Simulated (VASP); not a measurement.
Calculation: PBE GGA with D3 dispersion (Becke-Johnson damping), VASP's PBE PAW potentials (set 64) (plane waves; VASP 6.6.1).

VASP input:

**INCAR**
```
NEDOS = 601   ! DOS grid
NELM = 100   ! most electronic steps
ISIF = 2
LEFG = .TRUE.
LREAL = .FALSE.   ! projection in real space or not
PREC = Accurate
ALGO = Normal
LWAVE = .FALSE.
IVDW = 12   ! D3, Becke-Johnson
LCHARG = .TRUE.
ENCUT = 520   ! plane-wave cut-off (eV)
GGA = PE
LMAXMIX = 6
LORBIT = 11   ! lm-projected
SYSTEM = WS2
ISMEAR = -5   ! tetrahedra, Bloechl
EDIFF = 1E-7
LASPH = .TRUE.
```

**POSCAR**
```
WS2
1
    1.5769374579    -2.7313357754     0.0000000000
    1.5769374579     2.7313357754     0.0000000000
    0.0000000000     0.0000000000    12.1096419006
W S
2 4
Direct
  0.3333330000   0.6666670000   0.2500000000
  0.6666670000   0.3333330000   0.7500000000
  0.3333330000   0.6666670000   0.8800405126
  0.6666670000   0.3333330000   0.3800405126
  0.6666670000   0.3333330000   0.1199594874
  0.3333330000   0.6666670000   0.6199594874
```

KPOINTS:
```
Automatic mesh
0
Gamma
9 9 2
0 0 0
```

POTCAR, in this order: W_sv S (PBE.64 set). Program: vasp_std.

What VASP printed:

OUTCAR:
```
 ion  position               nearest neighbor table
   1  0.333  0.667  0.250-   4 2.41   5 2.41   4 2.41   5 2.41   4 2.41   5 2.41
   2  0.667  0.333  0.750-   3 2.41   6 2.41   3 2.41   6 2.41   3 2.41   6 2.41
   3  0.333  0.667  0.880-   2 2.41   2 2.41   2 2.41
   4  0.667  0.333  0.380-   1 2.41   1 2.41   1 2.41
   5  0.667  0.333  0.120-   1 2.41   1 2.41   1 2.41
   6  0.333  0.667  0.620-   2 2.41   2 2.41   2 2.41
  LATTYP: Found a hexagonal cell.
 ALAT       =     3.1538748967
 C/A-ratio  =     3.8396075612
 Subroutine PRICEL returns:
 Original cell was already a primitive cell.
 Subroutine GETGRP returns: Found 24 space group operations
The static configuration has the point symmetry D_3d.
 The point group associated with its full space group is D_6h.
The dynamic configuration has the point symmetry D_3d.
 Subroutine INISYM returns: Found 24 space group operations
 Subroutine IBZKPT returns following result:
 Found     24 irreducible k-points:

 Following reciprocal coordinates:
            Coordinates               Weight
  0.000000  0.000000  0.000000      1.000000
  0.111111 -0.000000  0.000000      6.000000
  0.222222  0.000000  0.000000      6.000000
...
```

OSZICAR:
```
       N       E                     dE             d eps       ncg     rms          rms(c)
DAV:   1     0.531161311352E+03    0.53116E+03   -0.29090E+04  1648   0.169E+03
DAV:   2    -0.144780957533E+02   -0.54564E+03   -0.53482E+03  1765   0.454E+02
DAV:   3    -0.489394712818E+02   -0.34461E+02   -0.34050E+02  1912   0.102E+02
DAV:   4    -0.498358929245E+02   -0.89642E+00   -0.89376E+00  1827   0.167E+01
DAV:   5    -0.498591411724E+02   -0.23248E-01   -0.23239E-01  1867   0.271E+00    0.385E+01
DAV:   6    -0.475305125617E+02    0.23286E+01   -0.13975E+01  1741   0.217E+01    0.172E+01
DAV:   7    -0.473000918730E+02    0.23042E+00   -0.38403E+00  1717   0.911E+00    0.645E+00
DAV:   8    -0.471811237935E+02    0.11897E+00   -0.61307E-01  1979   0.463E+00    0.210E+00
DAV:   9    -0.471831196966E+02   -0.19959E-02   -0.58451E-02  2027   0.127E+00    0.104E+00
DAV:  10    -0.471810353739E+02    0.20843E-02   -0.30489E-02  1877   0.108E+00    0.320E-01
DAV:  11    -0.471807763942E+02    0.25898E-03   -0.47363E-03  1810   0.420E-01    0.162E-01
DAV:  12    -0.471807352281E+02    0.41166E-04   -0.19554E-04  1835   0.921E-02    0.790E-02
DAV:  13    -0.471807386425E+02   -0.34144E-05   -0.14036E-04  1822   0.646E-02    0.271E-02
DAV:  14    -0.471807398575E+02   -0.12151E-05   -0.82938E-06  1900   0.166E-02    0.149E-02
DAV:  15    -0.471807397917E+02    0.65801E-07   -0.65937E-07  1628   0.478E-03
   1 F= -.49799248E+02 E0= -.49799248E+02  d E =0.000000E+00
```

**OUTCAR**
```
------------------------ aborting loop because EDIFF is reached ----------------------------------------
 Edisp (eV)   -2.61851
  FORCE on cell =-STRESS in cart. coord.  units (eV):
  Direction    XX          YY          ZZ          XY          YZ          ZX
  --------------------------------------------------------------------------------------
  Total      -0.00942    -0.00942     0.04089     0.00000     0.00000     0.00000
  in kB      -0.14467    -0.14467     0.62799     0.00000     0.00000     0.00000
  external pressure =        0.11 kB  Pullay stress =        0.00 kB
  volume of cell :      104.32
      direct lattice vectors                 reciprocal lattice vectors
     1.576937458 -2.731335775  0.000000000     0.317070279 -0.183060613  0.000000000
     1.576937458  2.731335775  0.000000000     0.317070279  0.183060613  0.000000000
     0.000000000  0.000000000 12.109641901     0.000000000  0.000000000  0.082578825
 POSITION                                       TOTAL-FORCE (eV/Angst)
 -----------------------------------------------------------------------------------
      1.57694      0.91045      3.02741        -0.000000      0.000000     -0.000000
      1.57694     -0.91045      9.08223         0.000000     -0.000000     -0.000000
      1.57694      0.91045     10.65698        -0.000000      0.000000     -0.003892
      1.57694     -0.91045      4.60215         0.000000     -0.000000     -0.003892
      1.57694     -0.91045      1.45267         0.000000     -0.000000      0.003892
      1.57694      0.91045      7.50749        -0.000000      0.000000      0.003892
 -----------------------------------------------------------------------------------
    total drift:                                0.000156      0.001136     -0.000036
  FREE ENERGIE OF THE ION-ELECTRON SYSTEM (eV)
  ---------------------------------------------------
  free  energy   TOTEN  =       -49.7992475572 eV

  energy  without entropy=      -49.7992475572  energy(sigma->0) =      -49.79924756

 total charge

# of ion       s       p       d       tot
------------------------------------------
    1        2.321   6.332   3.387  12.040
    2        2.321   6.332   3.387  12.040
    3        1.361   2.366   0.000   3.727
    4        1.361   2.366   0.000   3.727
    5        1.361   2.366   0.000   3.727
    6        1.361   2.366   0.000   3.727
--------------------------------------------------
tot         10.085  22.128   6.774  38.987

 Electric field gradients after diagonalization (V/A^2)
 (convention: |V_zz| > |V_xx| > |V_yy|)
----------------------------------------------------------------------
 ion       V_xx      V_yy      V_zz     asymmetry (V_yy - V_xx)/ V_zz
----------------------------------------------------------------------
   1      76.104    76.103  -152.207       0.000
   2      76.104    76.103  -152.207       0.000
   3      21.028    21.027   -42.054       0.000
   4      21.028    21.027   -42.054       0.000
   5      21.028    21.027   -42.054       0.000
   6      21.028    21.027   -42.054       0.000
```
(Selected blocks of OUTCAR.)

### OUTCAR
```
 val. band max:        7.7759885155   @ k =   0.0000   0.0000   0.0000

 cond. band min:       8.7779803327   @ k =   0.2222   0.1111   0.0000


 Fermi energy:         7.8570464844

 k-point     1 :       0.0000    0.0000    0.0000
  band No.  band energies     occupation
      1     -66.8827      2.00000
      2     -66.8827      2.00000
      3     -31.1406      2.00000
      4     -31.1405      2.00000
      5     -30.9621      2.00000
      6     -30.9621      2.00000
      7     -30.9621      2.00000
      8     -30.9621      2.00000
      9      -7.9286      2.00000
     10      -7.6313      2.00000
     11      -6.4345      2.00000
     12      -5.8836      2.00000
     13      -0.0194      2.00000
     14       1.2088      2.00000
     15       3.7703      2.00000
     16       4.2711      2.00000
     17       4.2711      2.00000
     18       4.2902      2.00000
     19       4.2902      2.00000
     20       5.4910      2.00000
     21       5.4911      2.00000
     22       5.5625      2.00000
     23       5.5625      2.00000
     24       6.3691      2.00000
     25       6.4808      2.00000
     26       7.7760      2.00000
     27      10.0288      0.00000
     28      10.0299      0.00000
     29      10.0415      0.00000
     30      10.0419      0.00000
     31      10.0424      0.00000

 k-point     2 :       0.1111   -0.0000    0.0000
  band No.  band energies     occupation
      1     -66.8805      2.00000
      2     -66.8804      2.00000
      3     -31.1327      2.00000
      4     -31.1327      2.00000
      5     -31.0059      2.00000
      6     -31.0058      2.00000
      7     -30.9723      2.00000
      8     -30.9723      2.00000
      9      -7.7201      2.00000
     10      -7.4231      2.00000
     11      -6.3412      2.00000
     12      -5.8185      2.00000
     13       0.2302      2.00000
     14       1.4550      2.00000
     15       3.4865      2.00000
     16       3.7405      2.00000
     17       3.7825      2.00000
...
```

Unless said otherwise, spin-orbit coupling is left out, though it shifts the bands of the heavy elements here.

The compound is WS2 in the 2H layered structure. It was relaxed first. The band edges are the extremes on the 9×9×2 mesh, which misses the conduction-band minimum on the line from Γ to K, so the gap between them is too wide. A band-structure path or a denser mesh is needed for the true gap at this level.
